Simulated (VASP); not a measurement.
# Ru in VASP: single point with LDA

Aim: the single point of Ru with LDA.

Everything below comes from runs of VASP 6.6.1. Logs are shortened: lines on timing, memory, paths and dates and some standing lists are left out, and cuts for length are marked.

### Step 1. The cell of the first run

The cell holds a single atom in a box, 1 atom: a = 14.000 Å, b = 14.400 Å, c = 14.800 Å, α = 90.00°, β = 90.00°, γ = 90.00°.

### Step 2. Single point, LDA, collinear spin, ferromagnetic start

INCAR reads:

```
SYSTEM = Ru
PREC = Accurate ; ENCUT = 400
EDIFF = 1E-6 ; ISMEAR = -1
SIGMA = 0.01 ; LREAL = .FALSE.
LASPH = .TRUE. ; NELM = 200
ALGO = Normal ; ISIF = 2
LWAVE = .FALSE. ; LCHARG = .FALSE.
ISPIN = 2 ; MAGMOM = 4
LORBIT = 11 ; LMAXMIX = 4
NBANDS = 17 ; ISYM = 0
GGA_COMPAT = .FALSE.
```

KPOINTS reads:

```
regular mesh
0
G
  1 1 1
  0 0 0
```

POSCAR reads:

```
Ru
1.0
   14.0000000000      0.0000000000      0.0000000000
    0.0000000000     14.4000000000      0.0000000000
    0.0000000000      0.0000000000     14.8000000000
Ru
1
Direct
    0.5000000000      0.5000000000      0.5000000000
```

Potentials or basis: VASP PAW LDA potentials, release 64 (Ru_pv).

On the command line:

```bash
> cat potpaw_LDA.64/Ru_pv/POTCAR > POTCAR
> mpirun -np 1 vasp_gam > vasp.out
```

OUTCAR:

```text
SYSTEM = Ru
   PREC = Accurate
   ENCUT = 400
   EDIFF = 1E-6
   ISMEAR = -1
   LREAL = .FALSE.
   LASPH = .TRUE.
   NELM = 200
   ISIF = 2
   ISPIN = 2
   LORBIT = 11
   ISYM = 0

 ion  position               nearest neighbor table
   1  0.500  0.500  0.500-

IMPORTANT INFORMATION: All symmetrisations will be switched off!
NOSYMM: (Re-)initialisation of all symmetry stuff for point group C_1.

----------------------------------------------------------------------------------------

                                     Primitive cell

  volume of cell :    2983.6800

  direct lattice vectors                    reciprocal lattice vectors
    14.000000000  0.000000000  0.000000000     0.071428571  0.000000000  0.000000000
     0.000000000 14.400000000  0.000000000     0.000000000  0.069444444  0.000000000
     0.000000000  0.000000000 14.800000000     0.000000000  0.000000000  0.067567568

  length of vectors
    14.000000000 14.400000000 14.800000000     0.071428571  0.069444444  0.067567568

  position of ions in fractional coordinates (direct lattice)
     0.500000000  0.500000000  0.500000000

  ion indices of the primitive-cell ions
   primitive index   ion index
                 1           1

----------------------------------------------------------------------------------------

 KPOINTS: regular mesh

Automatic generation of k-mesh.
 Grid dimensions read from file:
 generate k-points for:    1    1    1

 Generating k-lattice:

  Cartesian coordinates                     Fractional coordinates (reciprocal lattice)
     0.071428571  0.000000000  0.000000000     1.000000000  0.000000000  0.000000000
     0.000000000  0.069444444  0.000000000     0.000000000  1.000000000  0.000000000
     0.000000000  0.000000000  0.067567568     0.000000000  0.000000000  1.000000000

  Length of vectors
     0.071428571  0.069444444  0.067567568

  Shift w.r.t. Gamma in fractional coordinates (k-lattice)
     0.000000000  0.000000000  0.000000000

 Subroutine IBZKPT returns following result:
 ===========================================

 Found      1 irreducible k-points:

 Following reciprocal coordinates:
            Coordinates               Weight
  0.000000  0.000000  0.000000      1.000000
   k-points           NKPTS =      1   k-points in BZ     NKDIM =      1   number of bands    NBANDS=     17
   number of dos      NEDOS =    301   number of ions     NIONS =      1
   total plane-waves  NPLWV = 903168
   dimension x,y,z NGX =    96 NGY =   96 NGZ =   98
   dimension x,y,z NGXF=   192 NGYF=  192 NGZF=  196
   ions per type =               1
   NGX,Y,Z   is equivalent  to a cutoff of  11.40, 11.08, 11.01 a.u.
   NGXF,Y,Z  is equivalent  to a cutoff of  22.80, 22.17, 22.02 a.u.
 SYSTEM =  Ru
   PREC   = accura    normal or accurate (medium, high low for compatibility)
   ISTART =      0    job   : 0-new  1-cont  2-samecut
   ICHARG =      2    charge: 1-file 2-atom 10-const
   ISPIN  =      2    spin polarized calculation?
   LNONCOLLINEAR =      F non collinear calculations
   LSORBIT =      F    spin-orbit coupling
   LASPH  =      T    aspherical Exc in radial PAW
   ENCUT  =  400.0 eV  29.40 Ry    5.42 a.u.  22.83 23.48 24.14*2*pi/ulx,y,z
   NELM   =    200;   NELMIN=  2; NELMDL= -5     # of ELM steps
   EDIFF  = 0.1E-05   stopping-criterion for ELM
   LREAL  =      F    real-space projection
   EDIFFG = 0.1E-04   stopping-criterion for IOM
   NSW    =      0    number of steps for IOM
   IBRION =     -1    ionic relax: 0-MD 1-quasi-New 2-CG
   NFREE  =      0    steps in history (QN), initial steepest desc. (CG)
   ISIF   =      2    stress and relaxation
   ISYM   =      0    0-nonsym 1-usesym 2-fastsym
   POTIM  = 0.5000    time-step for ionic-motion
   TEBEG  =    0.0;   TEEND  =   0.0 temperature during run
   PSTRESS=    0.0 pullay stress
   NELECT =      14.0000    total number of electrons
   NUPDOWN=      -1.0000    fix difference up-down
   EMIN   =  10.00;   EMAX   =-10.00  energy-range for DOS
   EFERMI =   0.00;   METHOD = LEGACY
   ISMEAR =    -1;   SIGMA  =   0.01  broadening in eV -4-tet -1-fermi 0-gaus
   EFERMI_NEDOS =   21; number of points for ismear=-14 and -15
   IALGO  =     38    algorithm
   IMIX   =      4    mixing-type and parameters
     AMIX     =   0.40;   BMIX     =  1.00
     AMIX_MAG =   1.60;   BMIX_MAG =  1.00
  volume/ion in A,a.u.               =    2983.68     20134.87
  Fermi-wavevector in a.u.,A,eV,Ry     =   0.274073  0.517923  1.022018  0.075116
  Thomas-Fermi vector in A             =   1.116316
   LORBIT       =     11    0 simple, 1 ext, 2 COOP (PROOUT), +10 PAW based schemes
   GGA     = CA    functional components
   LHFCALC =     F    Hartree Fock is set to
   AEXX    =    0.0000 exact exchange contribution
   IVDW    =     0    specifies the selected vdW correction
   LEPSILON=     F    determine dielectric tensor
   LRPA    =     F    only Hartree local field effects (RPA)
 spin polarized calculation
  energy-cutoff  :      400.00
  volume of cell :     2983.68
 maximum number of plane-waves:     27122
 NGX is ok and might be reduce to    90
   NGX = 45   NGY = 47   NGZ = 49

 number of electron      13.9999992 magnetization       3.9999998

 Free energy of the ion-electron system (eV)
  ---------------------------------------------------
  ext. energy  EPLUGINS =         0.00000000
  ---------------------------------------------------
  free energy    TOTEN  =        -1.73262325 eV

  energy without entropy =       -1.71182410  energy(sigma->0) =       -1.72222368

 E-fermi :  -4.1916     XC(G=0):  -0.3724

 val. band max:       -4.2238128288   @ k =   0.0000   0.0000   0.0000
 cond. band min:      -4.1867806153   @ k =   0.0000   0.0000   0.0000
 fundamental gap:      0.0370322134
 Fermi energy:        -4.1915782300

 spin component 1

 k-point     1 :       0.0000    0.0000    0.0000
  band No.  band energies     occupation
      1     -47.2021      1.00000
      2     -46.8630      1.00000
      3     -46.8626      1.00000
      4      -6.1425      1.00000
      5      -6.1303      1.00000
      6      -6.0328      1.00000
[... 9 lines left out ...]
     16       0.7587      0.00000
     17       0.8001      0.00000
 Fermi energy:        -4.1915782300

 spin component 2

 k-point     1 :       0.0000    0.0000    0.0000
  band No.  band energies     occupation
      1     -45.2985      1.00000
      2     -45.1181      1.00000
      3     -45.1179      1.00000
      4      -4.2238      0.96171
      5      -4.1868      0.38231
      6      -4.1868      0.38193
[... 9 lines left out ...]
     16       0.8258      0.00000
     17       0.8320      0.00000

------------------------ aborting loop because EDIFF is reached ----------------------------------------

  FORCE on cell =-STRESS in cart. coord.  units (eV):
  Direction    XX          YY          ZZ          XY          YZ          ZX
  --------------------------------------------------------------------------------------
  -------------------------------------------------------------------------------------
  Total       -0.0961087     -0.0945834     -0.0922510      0.0007188     -0.0012240      0.0001043
  in kB       -0.0516085     -0.0507894     -0.0495370      0.0003860     -0.0006573      0.0000560
  external PRESSURE =      -0.0506449 kB  Pullay stress =       0.0000000 kB

 VOLUME and BASIS-vectors are now :
 -----------------------------------------------------------------------------
  energy-cutoff  :      400.00
  volume of cell :     2983.68
      direct lattice vectors                 reciprocal lattice vectors
    14.000000000  0.000000000  0.000000000     0.071428571  0.000000000  0.000000000
     0.000000000 14.400000000  0.000000000     0.000000000  0.069444444  0.000000000
     0.000000000  0.000000000 14.800000000     0.000000000  0.000000000  0.067567568

 POSITION                                       TOTAL-FORCE (eV/Angst)
 -----------------------------------------------------------------------------------
      7.00000      7.20000      7.40000         0.000000     -0.000000     -0.000000
 -----------------------------------------------------------------------------------
    total drift:                                0.000000     -0.000000     -0.000000

  FREE ENERGIE OF THE ION-ELECTRON SYSTEM (eV)
  ---------------------------------------------------
  free  energy   TOTEN  =        -1.7326232469 eV

  energy  without entropy=       -1.7118241037  energy(sigma->0) =       -1.72222368

 total charge

# of ion       s       p       d       tot
------------------------------------------
    1        0.285   5.964   5.981  12.229

 magnetization (x)

# of ion       s       p       d       tot
------------------------------------------
    1        0.285   0.002   2.605   2.892
```

OSZICAR:

```text
N       E                     dE             d eps       ncg     rms          rms(c)
DAV:   1     0.325500493907E+03    0.32550E+03   -0.19192E+03    68   0.343E+02
DAV:   2     0.448339549084E+02   -0.28067E+03   -0.27538E+03   136   0.626E+01
[... 43 lines left out ...]
DAV:  46    -0.173261078170E+01   -0.90986E-05   -0.16582E-06    70   0.400E-03    0.623E-03
DAV:  47    -0.173261812302E+01   -0.73413E-05   -0.43654E-07    72   0.233E-03    0.430E-03
DAV:  48    -0.173262026413E+01   -0.21411E-05   -0.17173E-07    62   0.145E-03    0.380E-03
DAV:  49    -0.173262149790E+01   -0.12338E-05   -0.26173E-07    62   0.167E-03    0.352E-03
DAV:  50    -0.173262261843E+01   -0.11205E-05   -0.10677E-07    62   0.113E-03    0.316E-03
DAV:  51    -0.173262324688E+01   -0.62844E-06   -0.49667E-08    79   0.841E-04
   1 F= -.17326232E+01 E0= -.17222237E+01  d E =-.207991E-01  mag=     4.0000
```

Run time: 9.9 min. Hardware: 1 thread of Intel Xeon 8481C, shared host; peak memory 1.2 GiB.

Results:

```yaml
Free_energy: -1.7326 eV
Pressure: 0.0 GPa
Band_gap_on_the_k_mesh: zero (filled and empty bands touch)
Net_moment: 4.00 μB per cell
Site_moments: Ru +2.89 μB
Valence_electrons_inside_the_program's_atomic_spheres: Ru 12.23
```

Levels at points of the mesh, in eV from the Fermi level:
Spin up:
| k point | band 6 | band 7 | band 8 | band 9 | band 10 | band 11 | band 12 | band 13 |
| --- | --- | --- | --- | --- | --- | --- | --- | --- |
| (0.00, 0.00, 0.00) | -1.84 | -1.84 | -1.37 | -0.65 | 2.99 | 3.04 | 3.05 | 4.14 |
Spin down:
```tsv
k point	band 1	band 2	band 3	band 4	band 5	band 6	band 7	band 8	band 9
(0.00, 0.00, 0.00)	-41.11	-40.93	-40.93	-0.03	0.00	0.00	0.01	0.29	0.60
```

The gap in the log of VASP goes by the Fermi energy; the results here count the filled bands.